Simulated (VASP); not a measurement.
# A VASP study of Na2B (PBEsol): structure first, properties next, part 5 of 5

Wanted: the relaxed cell of Na2B and its properties. The cell is generated by rule, not measured, and may not be a known phase.

VASP 6.6.1; PBEsol; plane waves and PAW (Na_pv, B); invented cell.

Still holding for the runs below: This run has no spin polarisation. Its electron count is odd, so without a moment it is a metal by construction.

So far. Step 6 (Band structure (PBEsol)): Of the bands kept, 3 cross the Fermi level on this path. Step 7 (Density of states (PBEsol)): The finer mesh and the other smearing move the Fermi level by -0.05 eV from the 5×5×11 run, a small shift, which tests the Fermi level alone. The relaxed cell has a = 5.150, c = 2.389 Å (conventional setting).

**8. Vibrations at Γ (PBEsol) (continued)**

OUTCAR, selected parts (step 8):

```text
   k-points           NKPTS =    135   k-points in BZ     NKDIM =    135   number of bands    NBANDS=     14

   NELECT =      17.0000    total number of electrons

  Total       -0.0917344     -0.0917344      0.2532462      0.0000000      0.0000000      0.0000000
  in kB       -2.3198419     -2.3198419      6.4042630      0.0000000      0.0000000      0.0000000
  external PRESSURE =       0.5881930 kB  Pullay stress =       0.0000000 kB

 Eigenvectors and eigenvalues of the dynamical matrix
 ----------------------------------------------------

   1 f  =   11.293976 THz    70.962147 2PiTHz  376.726504 cm-1    46.708113 meV
             X         Y         Z           dx          dy          dz
      0.000000  2.574867  1.194496     0.000000   -0.565657    0.000000
      2.574867  0.000000  1.194496     0.000000    0.003618    0.000000
      0.000000  0.000000  1.194496    -0.000000    0.824633    0.000000

   2 f  =   11.293976 THz    70.962147 2PiTHz  376.726504 cm-1    46.708113 meV
             X         Y         Z           dx          dy          dz
      0.000000  2.574867  1.194496     0.003618   -0.000000   -0.000000
      2.574867  0.000000  1.194496    -0.565657    0.000000    0.000000
      0.000000  0.000000  1.194496     0.824633    0.000000    0.000000

   3 f  =    3.617269 THz    22.727972 2PiTHz  120.659108 cm-1    14.959816 meV
             X         Y         Z           dx          dy          dz
      0.000000  2.574867  1.194496     0.000010    0.529138   -0.000000
      2.574867  0.000000  1.194496    -0.000007   -0.765390    0.000000
      0.000000  0.000000  1.194496    -0.000005    0.366320    0.000000

   4 f  =    3.617269 THz    22.727972 2PiTHz  120.659108 cm-1    14.959816 meV
             X         Y         Z           dx          dy          dz
      0.000000  2.574867  1.194496    -0.765390    0.000007    0.000000
      2.574867  0.000000  1.194496     0.529138   -0.000010   -0.000000
      0.000000  0.000000  1.194496     0.366320    0.000005    0.000000

   5 f  =    0.012569 THz     0.078970 2PiTHz    0.419240 cm-1     0.051979 meV
             X         Y         Z           dx          dy          dz
      0.000000  2.574867  1.194496     0.000000    0.000000   -0.636975
      2.574867  0.000000  1.194496     0.000000    0.000000   -0.636975
      0.000000  0.000000  1.194496     0.000000    0.000000   -0.434194

   6 f/i=    0.042410 THz     0.266468 2PiTHz    1.414636 cm-1     0.175392 meV
             X         Y         Z           dx          dy          dz
      0.000000  2.574867  1.194496    -0.643518   -0.006862   -0.000000
      2.574867  0.000000  1.194496    -0.632454   -0.006982    0.000000
      0.000000  0.000000  1.194496    -0.431009   -0.004676    0.000000

   7 f/i=    0.042410 THz     0.266468 2PiTHz    1.414636 cm-1     0.175392 meV
             X         Y         Z           dx          dy          dz
      0.000000  2.574867  1.194496     0.006982   -0.632454   -0.000000
      2.574867  0.000000  1.194496     0.006862   -0.643518    0.000000
      0.000000  0.000000  1.194496     0.004676   -0.431009    0.000000

   8 f/i=    2.404721 THz    15.109306 2PiTHz   80.212851 cm-1     9.945122 meV
             X         Y         Z           dx          dy          dz
      0.000000  2.574867  1.194496    -0.000000   -0.000000    0.707107
      2.574867  0.000000  1.194496    -0.000000   -0.000000   -0.707107
      0.000000  0.000000  1.194496    -0.000000   -0.000000    0.000000

   9 f/i=    5.353249 THz    33.635453 2PiTHz  178.565150 cm-1    22.139247 meV
             X         Y         Z           dx          dy          dz
      0.000000  2.574867  1.194496     0.000000    0.000000   -0.307022
      2.574867  0.000000  1.194496     0.000000    0.000000   -0.307022
      0.000000  0.000000  1.194496     0.000000    0.000000    0.900819

 ELASTIC MODULI CONTR FROM IONIC RELAXATION (kBar)
 Direction    XX          YY          ZZ          XY          YZ          ZX
 --------------------------------------------------------------------------------
 XX           0.0000      0.0000      0.0000      0.0000      0.0000      0.0000
 YY           0.0000      0.0000      0.0000      0.0000      0.0000      0.0000
 ZZ           0.0000      0.0000      0.0000      0.0000      0.0000      0.0000
 XY           0.0000      0.0000      0.0000      0.0000      0.0000      0.0000
 YZ           0.0000      0.0000      0.0000      0.0000      0.0000      0.0000
 ZX           0.0000      0.0000      0.0000      0.0000      0.0000      0.0000
 --------------------------------------------------------------------------------

[... 8 parts as in an earlier step ...]

[... 3 further parts left out ...]
```

Energies printed during the response cycles are not total energies of the cell.

This step gave:

| Property | Result |
| --- | --- |
| bands | 14 |
| pressure of the cell | 0.05882 GPa |
| largest force of the cell | 0 eV/Å |
| Fermi energy | 1.593 eV |

Modes at Γ, with each element's share of the kinetic energy (negative means imaginary):

| mode | frequency (cm⁻¹) | symmetry | Na % | B % |
| --- | --- | --- | --- | --- |
| 1 | -178.6 | A2u | 19 | 81 |
| 2 | -80.2 | Bu | 100 | 0 |
| 3 | -1.4 | acoustic | 81 | 19 |
| 4 | -1.4 | acoustic | 81 | 19 |
| 5 | 0.4 | acoustic | 81 | 19 |
| 6 | 120.7 | Eu | 87 | 13 |
| 7 | 120.7 | Eu | 87 | 13 |
| 8 | 376.7 | Eu | 32 | 68 |
| 9 | 376.7 | Eu | 32 | 68 |

Displacements in mode 1 (-178.6 cm⁻¹), the largest set to 1:
```
Na1  0.00  0.00 -0.23
Na2  0.00  0.00 -0.23
B3   0.00  0.00  1.00
```

Displacements in mode 7 (120.7 cm⁻¹), the largest set to 1:
```
Na1  0.00  0.69  0.00
Na2  0.00 -1.00  0.00
B3   0.00  0.70  0.00
```

The three acoustic modes lie within 1.4 cm⁻¹ of zero, but 2 optical modes are imaginary, so the cell is a saddle point and not a minimum. By the characters of their eigenvectors the optical modes sort into (cm⁻¹) infrared active: A2u 179i, Eu 121, Eu 377; silent: Bu 80i. B labels carry no number here, since it depends on the setting of the axes.

**9. Total and projected DOS (PBEsol), changed input**

This run is made with a changed input; what comes of it follows.

Input file INCAR:

```
SYSTEM = Na2B
PREC = Accurate
ENCUT = 420
EDIFF = 1E-06
NELM = 3
ISMEAR = -5
SIGMA = 0.05
LREAL = .FALSE.
ALGO = Normal
GGA = PS
NBANDS = 21
LORBIT = 11
LWAVE = .FALSE.
LCHARG = .FALSE.
NEDOS = 2001
```

Input file POSCAR:

```
Na2B
1.0
    5.1497331615      0.0000000000      0.0000000000
    0.0000000000      5.1497331615      0.0000000000
    0.0000000000      0.0000000000      2.3889927888
Na B
2 1
Direct
    0.0000000000      0.5000000000      0.5000000000
    0.5000000000      0.0000000000      0.5000000000
    0.0000000000      0.0000000000      0.5000000000
```

Input file KPOINTS:

```
Automatic mesh
0
Gamma
8 8 16
0 0 0
```

The projector-augmented-wave data sets are Na_pv and B (PBE family, release 64).

Run with:

```console
mpirun -np 1 vasp_std
```

The log of the run:

```text
[... set-up lines as in an earlier step ...]
 entering main loop
       N       E                     dE             d eps       ncg     rms          rms(c)
[... 3 cycles as in an earlier step ...]
 -----------------------------------------------------------------------------
|                                                                             |
|           W    W    AA    RRRRR   N    N  II  N    N   GGGG   !!!           |
|           W    W   A  A   R    R  NN   N  II  NN   N  G    G  !!!           |
|           W    W  A    A  R    R  N N  N  II  N N  N  G       !!!           |
|           W WW W  AAAAAA  RRRRR   N  N N  II  N  N N  G  GGG   !            |
|           WW  WW  A    A  R   R   N   NN  II  N   NN  G    G                |
|           W    W  A    A  R    R  N    N  II  N    N   GGGG   !!!           |
|                                                                             |
|     The electronic self-consistency was not achieved in the given           |
|     number of steps (NELM). The forces and other quantities evaluated       |
|     might not be reliable so examine the results carefully. If you find     |
|     spurious results, we suggest increasing NELM, if you were close to      |
|     convergence or switching to a different ALGO or adjusting the           |
|     density mixing parameters otherwise.                                    |
|                                                                             |
 -----------------------------------------------------------------------------

   1 F= -.71539778E+01 E0= -.71539778E+01  d E =0.000000E+00
 [... a notice as in an earlier step ...]
```

Wall time 22 s (1 MPI rank of AMD EPYC 7R43, shared host); peak memory 0.18 GiB.

Parts of OUTCAR (step 9):

```text
 k-point     1 :       0.0000    0.0000    0.0000
  band No.  band energies     occupation
    ...
      5     -22.2557      2.00000
      6     -22.2494      2.00000
      7      -7.5836      2.00000
      8      -1.0284      2.00000
      9      -1.0272      2.00000
     10       0.9009      0.00000
     11       4.6232      0.00000
     12       6.6244      0.00000
     13       6.6266      0.00000
     14       7.0773      0.00000
    ...

  Total        1.8937890      1.8937890      2.2951836      0.0000000      0.0000000     -0.0000000
  in kB       47.8914373     47.8914373     58.0421798      0.0000000      0.0000000     -0.0000000
  external PRESSURE =      51.2750181 kB  Pullay stress =       0.0000000 kB

  FREE ENERGIE OF THE ION-ELECTRON SYSTEM (eV)
  ---------------------------------------------------
  free  energy   TOTEN  =        -7.1539778162 eV

  energy  without entropy=       -7.1539778162  energy(sigma->0) =       -7.15397782

[... 9 parts as in an earlier step ...]

[... 11 further parts left out ...]
[key lines of the parts left out:]
E-fermi :   0.4297
```

EDIFF was not reached within NELM cycles, so the run counts as unconverged.

The fault in the input: too few electronic steps (NELM = "3"). Raise NELM, or leave it at its default of 60.

**10. Outcome**

- relaxed volume: 21.12 Å³/atom
- relaxed conventional cell a, b, c: 5.150, 5.150, 2.389 Å
- space group after relaxing, within 0.02 Å: P4/mmm (No. 123)
- band gap: none, a metal
- DOS at the Fermi level: 1.09 states/eV/cell
- highest zone-centre mode: 377 cm⁻¹
- imaginary zone-centre modes: 2, down to 179i cm⁻¹

In words: With PBEsol, Na2B relaxes to 21.12 Å³/atom in space group P4/mmm and comes out as a metal. Band structure (PBEsol): Of the bands kept, 3 cross the Fermi level on this path. Vibrations at Γ (PBEsol): The highest mode in this list at Γ, 376.7 cm⁻¹, has its largest share on B (68 % of the kinetic energy). 2 modes are imaginary, down to 178.6i cm⁻¹: the energy falls along them. The k-sampling is coarse for a metal, so the Fermi level, pressures and the shape of the cell carry errors. With an odd electron count and no spin the cell is a metal by construction. Imaginary modes at Γ mean that the cell would distort to a lower symmetry. No search among competing phases was made. All values are for a static lattice at zero temperature.

[Lines on the potential files, build, host, timing and source positions are cut from VASP's logs without a mark.]

[Logs are printed without paths, hosts, clocks, repeated set-up lines and the standing remarks that a program may print on its own settings, such as how far it seeks lower states.]

[Hosts, paths, dates, database ids (printed as entryN), source tags and the programs' standing remarks are cut or masked in the printed files.]

[A measured line is paired with the nearest computed mode of its activity, which favours agreement.]

[In band tables of VASP the shares of atoms and orbitals are scaled to a sum of 1 inside the atoms' spheres.]
